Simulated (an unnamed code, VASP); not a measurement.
# Cross-check of SiTe2 between VASP and the unnamed code

Aim: how closely do two programs agree when they are given the same cell, functional and k mesh? The cell is generated by rule, not measured, and may not be a known phase. The cell is taken from a series of runs on this material, whose earlier steps may have relaxed, scaled, displaced or heated it; both programs get it as it stands.

Calculated with the unnamed code; plane waves, with VASP 6.6.1 beside it; PBEsol.

The structure was built from a prototype and need not be the compound's stable phase.

### 1. Set-up

It takes space group P4_2/nmc (No. 137, tetragonal). The conventional cell has a = 3.927 Å, b = 3.927 Å, c = 11.755 Å, α = 90.00°, β = 90.00°, γ = 90.00°. Nearest to Si lie 4 Te at 2.55 Å. Te has 2 Si at 2.55 Å nearest. Farther neighbours and most contacts between anions are not listed.

Coordinates:

```cif
data_structure
_symmetry_space_group_name_H-M 'P 1'
_symmetry_Int_Tables_number 1
_cell_length_a 3.9270
_cell_length_b 3.9270
_cell_length_c 11.7553
_cell_angle_alpha 90.000
_cell_angle_beta 90.000
_cell_angle_gamma 90.000
_cell_volume 181.28
loop_
_atom_site_label
_atom_site_type_symbol
_atom_site_fract_x
_atom_site_fract_y
_atom_site_fract_z
_atom_site_occupancy
Si1 Si 0.50000 0.50000 0.50000 1
Si2 Si 0.00000 0.00000 0.00000 1
Te3 Te 0.00000 0.50000 0.86171 1
Te4 Te 0.50000 0.00000 0.13829 1
Te5 Te 0.00000 0.50000 0.36171 1
Te6 Te 0.50000 0.00000 0.63829 1
```

### 2. VASP: zone-centre phonons, PBEsol

Second derivatives magnify differences that forces hide, and they need a tight electronic threshold.

Lines of VASP's logs that name or quote its potential files are left out.

Input file INCAR:

```
SYSTEM = SiTe2
PREC = Accurate
ENCUT = 500
EDIFF = 1E-08
NELM = 120
ISMEAR = 1
SIGMA = 0.15
LREAL = .FALSE.
ALGO = Normal
GGA = PS
NBANDS = 22
LORBIT = 11
LWAVE = .FALSE.
LCHARG = .FALSE.
ISIF = 2
IBRION = 8
LASPH = .TRUE.
GGA_COMPAT = .FALSE.
KPAR = 2
```

Input file POSCAR:

```
SiTe2
1.0
    3.9269709502      0.0000000000      0.0000000000
    0.0000000000      3.9269709502      0.0000000000
    0.0000000000      0.0000000000     11.7552634133
Si Te
2 4
Direct
    0.5000000000      0.5000000000      0.5000000000
    0.0000000000      0.0000000000      0.0000000000
    0.0000000000      0.5000000000      0.8617082734
    0.5000000000      0.0000000000      0.1382917266
    0.0000000000      0.5000000000      0.3617082734
    0.5000000000      0.0000000000      0.6382917266
```

Input file KPOINTS:

```
Automatic mesh
0
Gamma
8 8 4
0 0 0
```

Potentials, in the order of the species: Si and Te (PBE family, release 64).

On the command line:

```
$ mpirun -np 2 vasp_std
```

Numbers of over 12 decimals in the logs are rounded to 6 here.

Output:

```text
[banner, memory and clock lines left out]
running    2 mpi-ranks, on    1 nodes
 distrk:  each k-point on    1 cores,    2 groups
 distr:  one band on    1 cores,    1 groups

 POSCAR found type information on POSCAR SiTe
 POSCAR found :  2 types and       6 ions
|                                                                             |
|               ----> ADVICE to this user running VASP <----                  |
|                                                                             |
|     You enforced a specific xc type in the INCAR file but a different       |
|     [... a line on the potential file left out ...]
|     I HOPE YOU KNOW WHAT YOU ARE DOING!                                     |
|                                                                             |

 LDA part: xc-table for (Slater+PW92), standard interpolation
 POSCAR, INCAR and KPOINTS ok, starting setup
 FFT: planning ... GRIDC
 FFT: planning ... GRID_SOFT
 FFT: planning ... GRID
 WAVECAR not read
 entering main loop
       N       E                     dE             d eps       ncg     rms          rms(c)
DAV:   1     0.127498363939E+03    0.12750E+03   -0.11309E+04  1980   0.112E+03
DAV:   2    -0.148737902056E+02   -0.14237E+03   -0.13594E+03  2528   0.167E+02
DAV:   3    -0.252445100510E+02   -0.10371E+02   -0.10109E+02  2520   0.471E+01
DAV:   4    -0.255013652881E+02   -0.25686E+00   -0.25622E+00  2554   0.865E+00
DAV:   5    -0.255075139186E+02   -0.61486E-02   -0.61468E-02  2618   0.128E+00    0.139E+01
DAV:   6    -0.253512403135E+02    0.15627E+00   -0.92841E-02  2338   0.134E+00    0.833E+00
DAV:   7    -0.252833817293E+02    0.67859E-01   -0.14768E-01  2194   0.177E+00    0.431E-01
DAV:   8    -0.252829260271E+02    0.45570E-03   -0.12235E-02  2292   0.538E-01    0.381E-01
DAV:   9    -0.252830785892E+02   -0.15256E-03   -0.63131E-04  2550   0.137E-01    0.131E-01
DAV:  10    -0.252830854541E+02   -0.68649E-05   -0.72210E-05  2318   0.426E-02    0.990E-02
DAV:  11    -0.252830997941E+02   -0.14340E-04   -0.24352E-05  2214   0.270E-02    0.112E-02
DAV:  12    -0.252831001642E+02   -0.37006E-06   -0.96110E-07  2500   0.499E-03    0.497E-03
DAV:  13    -0.252831008307E+02   -0.66647E-06   -0.66307E-07  2178   0.434E-03    0.279E-03
DAV:  14    -0.252831008234E+02    0.72132E-08   -0.37862E-08  2254   0.105E-03
   1 F= -.25283101E+02 E0= -.25283882E+02  d E =0.234347E-02
 Linear response reoptimize wavefunctions to high precision
DAV:   1    -0.252831007564E+02    0.67076E-07   -0.13465E-08  2232   0.576E-04
DAV:   2    -0.252831007564E+02   -0.68667E-10   -0.50361E-10  1278   0.127E-04
 Linear response DOF=           5
 Linear response progress:
  Degree of freedom:   1/  5
       N       E                     dE             d eps       ncg     rms          rms(c)
RMM:   1    -0.200181808202E-01   -0.20018E-01    0.21301E-02  9133   0.778E-01
RMM:   2    -0.179976270696E-01    0.20206E-02   -0.17021E-03  6349   0.195E-01    0.130E-01
RMM:   3    -0.179890122459E-01    0.86148E-05   -0.95350E-05  6704   0.453E-02    0.747E-02
RMM:   4    -0.180116018129E-01   -0.22590E-04   -0.45026E-05  6550   0.269E-02    0.597E-03
RMM:   5    -0.179935556020E-01    0.18046E-04   -0.16973E-06  6822   0.616E-03    0.303E-03
RMM:   6    -0.179838272825E-01    0.97283E-05   -0.28300E-07  6846   0.204E-03    0.112E-03
RMM:   7    -0.179839104221E-01   -0.83140E-07   -0.55144E-08  6775   0.821E-04    0.334E-04
RMM:   8    -0.179838187799E-01    0.91642E-07    0.92218E-09  7034   0.150E-04    0.537E-05
RMM:   9    -0.179838518544E-01   -0.33074E-07    0.39339E-09  6989   0.617E-05    0.331E-05
RMM:  10    -0.179838493788E-01    0.24756E-08    0.11663E-08  7157   0.309E-05    0.676E-06
 first order change of Fermi-energy   0.13847E-04
 force on displaced ion       1 direction 1 :  -6.444   0.000  -0.000
 Linear response progress:
  Degree of freedom:   2/  5
       N       E                     dE             d eps       ncg     rms          rms(c)
RMM:   1    -0.305437886562E-01   -0.30544E-01    0.17482E-02  8482   0.824E-01
RMM:   2    -0.252288680223E-01    0.53149E-02   -0.25817E-03  5236   0.246E-01    0.192E-01
RMM:   3    -0.249828132758E-01    0.24605E-03   -0.22131E-04  5561   0.618E-02    0.103E-01
RMM:   4    -0.248628442992E-01    0.11997E-03   -0.67626E-05  5499   0.344E-02    0.305E-02
RMM:   5    -0.248542632380E-01    0.85811E-05   -0.47124E-06  5598   0.128E-02    0.595E-03
RMM:   6    -0.248611136549E-01   -0.68504E-05   -0.11055E-06  5599   0.344E-03    0.226E-03
RMM:   7    -0.248645939112E-01   -0.34803E-05   -0.86343E-07  5596   0.154E-03    0.744E-04
RMM:   8    -0.248649519480E-01   -0.35804E-06   -0.70483E-08  5654   0.580E-04    0.249E-04
RMM:   9    -0.248646230872E-01    0.32886E-06    0.12211E-07  5786   0.165E-04    0.744E-05
RMM:  10    -0.248646563787E-01   -0.33291E-07    0.24003E-07  5703   0.906E-05    0.317E-05
RMM:  11    -0.248646939599E-01   -0.37581E-07    0.24800E-07  6032   0.294E-05    0.149E-05
RMM:  12    -0.248647039532E-01   -0.99933E-08    0.13905E-07  5979   0.193E-05    0.372E-06
RMM:  13    -0.248647042964E-01   -0.34327E-09    0.11465E-07  5591   0.139E-05    0.117E-06
RMM:  14    -0.248647042047E-01    0.91693E-10    0.10715E-07  3613   0.128E-05    0.354E-07
RMM:  15    -0.248647041939E-01    0.10848E-10    0.10771E-07  3080   0.127E-05    0.230E-07
RMM:  16    -0.248647042296E-01   -0.35670E-10    0.10716E-07  2507   0.127E-05    0.465E-08
 first order change of Fermi-energy  -0.18792E-04
 force on displaced ion       1 direction 3 :   0.000   0.000 -16.317
 Linear response progress:
  Degree of freedom:   3/  5
       N       E                     dE             d eps       ncg     rms          rms(c)
RMM:   1    -0.474054364663E-01   -0.47405E-01    0.27767E-02  8155   0.908E-01
RMM:   2    -0.469171503457E-01    0.48829E-03   -0.22038E-03  6392   0.215E-01    0.636E-02
RMM:   3    -0.469108061272E-01    0.63442E-05   -0.93905E-05  6697   0.416E-02    0.295E-02
RMM:   4    -0.469037504977E-01    0.70556E-05   -0.25032E-05  6822   0.197E-02    0.942E-03
RMM:   5    -0.469160064173E-01   -0.12256E-04   -0.46017E-06  6903   0.764E-03    0.265E-03
RMM:   6    -0.469239342312E-01   -0.79278E-05   -0.10969E-07  6679   0.238E-03    0.633E-04
RMM:   7    -0.469244917003E-01   -0.55747E-06   -0.12013E-08  7025   0.502E-04    0.275E-04
RMM:   8    -0.469247247167E-01   -0.23302E-06    0.14227E-08  6847   0.172E-04    0.306E-05
RMM:   9    -0.469247086592E-01    0.16057E-07    0.51962E-08  7252   0.520E-05    0.133E-05
RMM:  10    -0.469247281755E-01   -0.19516E-07   -0.79415E-08  7015   0.371E-05    0.326E-06
RMM:  11    -0.469247353987E-01   -0.72232E-08   -0.15902E-10  6981   0.250E-05    0.133E-06
 first order change of Fermi-energy   0.11604E-04
 force on displaced ion       3 direction 1 :  -0.790   0.000  -0.001
 Linear response progress:
  Degree of freedom:   4/  5
       N       E                     dE             d eps       ncg     rms          rms(c)
RMM:   1    -0.456200990157E-01   -0.45620E-01    0.62190E-02  9152   0.939E-01
RMM:   2    -0.452817320701E-01    0.33837E-03   -0.23329E-03  6476   0.240E-01    0.128E-01
RMM:   3    -0.454158818246E-01   -0.13415E-03   -0.22968E-04  6606   0.609E-02    0.836E-02
RMM:   4    -0.456805211637E-01   -0.26464E-03   -0.14725E-04  6486   0.426E-02    0.876E-03
RMM:   5    -0.456087638133E-01    0.71757E-04   -0.68118E-06  6728   0.121E-02    0.400E-03
RMM:   6    -0.455921072319E-01    0.16657E-04   -0.66947E-07  6787   0.359E-03    0.117E-03
RMM:   7    -0.455961091230E-01   -0.40019E-05   -0.30021E-08  6972   0.105E-03    0.358E-04
RMM:   8    -0.455947356696E-01    0.13735E-05    0.76648E-08  6891   0.318E-04    0.683E-05
RMM:   9    -0.455949097454E-01   -0.17408E-06   -0.25812E-09  7198   0.691E-05    0.353E-05
RMM:  10    -0.455949158616E-01   -0.61162E-08    0.32616E-08  6974   0.466E-05    0.920E-06
 first order change of Fermi-energy  -0.28222E-04
 force on displaced ion       3 direction 2 :   0.000  -6.447   0.000
 Linear response progress:
  Degree of freedom:   5/  5
       N       E                     dE             d eps       ncg     rms          rms(c)
RMM:   1    -0.695549187288E-01   -0.69555E-01    0.45493E-02  7712   0.970E-01
RMM:   2    -0.659623726073E-01    0.35925E-02   -0.28166E-03  5252   0.264E-01    0.123E-01
RMM:   3    -0.659071095020E-01    0.55263E-04   -0.15769E-04  5535   0.595E-02    0.811E-02
RMM:   4    -0.658694138395E-01    0.37696E-04   -0.71848E-05  5455   0.310E-02    0.182E-02
RMM:   5    -0.658628277887E-01    0.65861E-05   -0.35522E-06  5683   0.781E-03    0.117E-02
RMM:   6    -0.658579113030E-01    0.49165E-05   -0.88010E-08  5655   0.323E-03    0.293E-03
RMM:   7    -0.658582809806E-01   -0.36968E-06    0.10684E-06  5708   0.101E-03    0.715E-04
RMM:   8    -0.658588910057E-01   -0.61003E-06   -0.53195E-08  5822   0.339E-04    0.222E-04
RMM:   9    -0.658590417423E-01   -0.15074E-06   -0.11352E-07  5848   0.121E-04    0.891E-05
RMM:  10    -0.658591018175E-01   -0.60075E-07   -0.16526E-07  5810   0.769E-05    0.280E-05
RMM:  11    -0.658591135114E-01   -0.11694E-07   -0.15413E-07  6040   0.371E-05    0.102E-05
RMM:  12    -0.658591237222E-01   -0.10211E-07   -0.15866E-07  6006   0.294E-05    0.293E-06
RMM:  13    -0.658591259829E-01   -0.22607E-08   -0.13497E-07  5808   0.236E-05    0.123E-06
RMM:  14    -0.658591270949E-01   -0.11120E-08   -0.13334E-07  4016   0.223E-05    0.382E-07
RMM:  15    -0.658591265046E-01    0.59027E-09   -0.13393E-07  2987   0.221E-05    0.913E-08
 first order change of Fermi-energy  -0.28973E+00
 force on displaced ion       3 direction 3 :   0.000   0.000  -9.165
 Linear response finished
```

(Continued in part 2 of 2.)

[Lines on the potential files, build, host, timing and source positions are cut from VASP's logs without a mark.]

[Logs are printed without paths, hosts, clocks, repeated set-up lines and the standing remarks that a program may print on its own settings, such as how far it seeks lower states.]

[Hosts, paths, dates, database ids (printed as entryN), source tags and the programs' standing remarks are cut or masked in the printed files.]

[VASP runs that did not converge can be left out without a line of their own.]
